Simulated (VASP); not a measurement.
ZnCuCl6:

```
Cu Cl Zn
1.0
     3.10059    5.37037    0.00000
    -3.10059    5.37037    0.00000
     0.00000   -3.58024    5.61399
Cu Cl Zn
1 6 1
Direct
  0.50000 0.50000 0.50000
  0.23900 0.61900 0.76000
  0.90200 0.23900 0.76000
  0.61900 0.90200 0.76000
  0.76100 0.38100 0.24000
  0.09800 0.76100 0.24000
  0.38100 0.09800 0.24000
  0.00000 0.00000 0.00000
```

The cell was built by a generator and needn't be a form met in nature.

Base run:

* Program: VASP 6.6.1
* Functional: PBEsol
* Dispersion: D3(BJ)
* Potentials or basis: VASP PAW PBE potentials, release 64 (Cu, Cl, Zn)
* Cutoff: 520 eV
* k mesh: 4 × 4 × 4
* Occupations: fermi-dirac, width 0.1 eV
* Spin: no spin polarisation

Its results: band gap on the k mesh none (metal or under the smearing width); pressure -4.3 GPa; largest force 1.035 eV/Å.

Task: The run is repeated on the same cell with these changes: dispersion from D3(BJ) to none; further incar settings from ALGO = Normal; EDIFF = 1e-07; NBANDS = 42 to ALGO = Normal; EDIFF = 1e-06; NBANDS = 42. What comes out?

Result: Band gap on the k mesh none (metal or under the smearing width); pressure -3.1 GPa; largest force 1.033 eV/Å.

Caveats: the PAW data sets were made with another functional, which shifts forces and pressure a little; an odd number of electrons without spin polarisation forces a metal; a magnetic or distorted state may lie lower; the run has no spin polarisation; semilocal functionals often make such compounds metallic where correlation or magnetic order opens a gap, which also shifts bond lengths; pairwise dispersion overbinds metals, which lowers pressure and volume (some runs).

Wall-clock times with 8 atoms in the input: PBEsol single point, 2.4 min; PBEsol+D3(BJ) single point, 2.6 min. They ran on one MPI rank of Intel Xeon 6975P-C (Granite Rapids). Launch command: `mpirun -np 1 vasp_std > vasp.out`. This isn't a like-for-like benchmark. The hosts were shared, so the times are rough.
